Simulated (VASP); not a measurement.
VASP ran on this input.

POSCAR:
```
RuAl
1
    3.0498000000     0.0000000000     0.0000000000
    0.0000000000     3.0498000000     0.0000000000
    0.0000000000     0.0000000000     3.0498000000
Al Ru
1 1
Direct
  0.5000000000   0.5000000000   0.5000000000
  0.0000000000   0.0000000000   0.0000000000
```

### KPOINTS
```
Automatic mesh
0
Gamma
9 9 9
0 0 0
```

INCAR:
```
SYSTEM = RuAl
PREC = Accurate
ENCUT = 400
EDIFF = 1E-6
NELM = 100
ALGO = Normal
LREAL = .FALSE.
LASPH = .TRUE.
ISMEAR = 1
SIGMA = 0.1
LMAXMIX = 4
LWAVE = .FALSE.
LCHARG = .FALSE.
ISIF = 2
METAGGA = R2SCAN
LEPSILON = .TRUE.
```

POTCAR, in this order: Al Ru_pv (PBE.64 set). Program: vasp_std.

The run wrote:

**standard output**
```
 POSCAR found type information on POSCAR AlRu
 POSCAR found :  2 types and       2 ions
 Reading from existing POTCAR
 Reading from existing POTCAR

 -----------------------------------------------------------------------------
|                                                                             |
|               ----> ADVICE to this user running VASP <----                  |
|                                                                             |
|     You enforced a specific xc type in the INCAR file but a different       |
|     type was found in the POTCAR file.                                      |
|     I HOPE YOU KNOW WHAT YOU ARE DOING!                                     |
|                                                                             |
 -----------------------------------------------------------------------------

 LDA part: xc-table for (None), standard interpolation
 POSCAR, INCAR and KPOINTS ok, starting setup
 WAVECAR not read
 entering main loop
       N       E                     dE             d eps       ncg     rms          rms(c)
DAV:   1     0.670989528014E+02    0.67099E+02   -0.84778E+03   904   0.111E+03
DAV:   2    -0.369247210326E+02   -0.10402E+03   -0.10058E+03   948   0.311E+02
DAV:   3    -0.388185052433E+02   -0.18938E+01   -0.18757E+01  1016   0.430E+01
DAV:   4    -0.388404704374E+02   -0.21965E-01   -0.21958E-01  1008   0.448E+00
DAV:   5    -0.388413644872E+02   -0.89405E-03   -0.89402E-03  1124   0.661E-01    0.138E+01
DAV:   6    -0.336321782123E+02    0.52092E+01   -0.70422E+00   868   0.345E+01    0.361E+00
DAV:   7    -0.335198821944E+02    0.11230E+00   -0.44699E-01   888   0.794E+00    0.170E+00
DAV:   8    -0.335215601638E+02   -0.16780E-02   -0.87253E-03   908   0.965E-01    0.612E-01
DAV:   9    -0.335216080735E+02   -0.47910E-04   -0.40235E-03   908   0.758E-01    0.174E-01
DAV:  10    -0.335216516261E+02   -0.43553E-04   -0.66355E-04   988   0.324E-01    0.727E-02
DAV:  11    -0.335216072129E+02    0.44413E-04   -0.19401E-04   916   0.171E-01    0.342E-03
DAV:  12    -0.335216071320E+02    0.80813E-07   -0.30080E-06   988   0.147E-02
   1 F= -.33521607E+02 E0= -.33521039E+02  d E =-.170497E-02

 -----------------------------------------------------------------------------
|                                                                             |
|     EEEEEEE  RRRRRR   RRRRRR   OOOOOOO  RRRRRR      ###     ###     ###     |
|     E        R     R  R     R  O     O  R     R     ###     ###     ###     |
|     E        R     R  R     R  O     O  R     R     ###     ###     ###     |
|     EEEEE    RRRRRR   RRRRRR   O     O  RRRRRR       #       #       #      |
|     E        R   R    R   R    O     O  R   R                               |
|     E        R    R   R    R   O     O  R    R      ###     ###     ###     |
|     EEEEEEE  R     R  R     R  OOOOOOO  R     R     ###     ###     ###     |
|                                                                             |
|     You have switched on METAGGA and linear-response routines. This         |
|     combination is currently not supported. If you have selected            |
|     LEPSILON=.TRUE., you can try using LCALCEPS=.TRUE. instead. In all      |
|     other cases, VASP will stop. SOOO sorry...                              |
|                                                                             |
|       ---->  I REFUSE TO CONTINUE WITH THIS SICK JOB ... BYE!!! <----       |
|                                                                             |
 -----------------------------------------------------------------------------
```

Task: Read the log: what went wrong, and how is it fixed?

Result: The cause: LEPSILON was set with a meta-GGA. VASP stops with an error: You have switched on METAGGA and linear-response routines. This combination is currently not supported. If you have selected LEPSILON=.TRUE., you can try using LCALCEPS=.TRUE. instead. In all other cases, VASP will stop. SOOO sorry... ----> I REFUSE TO CONTINUE WITH THIS SICK JOB ... BYE!!! <---- To mend it here, remove LEPSILON: RuAl is a metal, so it has no finite static dielectric constant to compute. For an insulator, use a GGA with LEPSILON, or finite fields (LCALCEPS) with the meta-GGA. The plain static run on this cell, without LEPSILON and METAGGA (PBE GGA, plane waves, VASP's PBE PAW potentials (set 64)) converges, and its OSZICAR ends with
```
   1 F= -.14217940E+02 E0= -.14217636E+02  d E =-.913457E-03
```

The compound is RuAl in the CsCl type structure. The cell was not relaxed at this level. The electron count is odd and the run is not spin-polarised, which forces a metal.
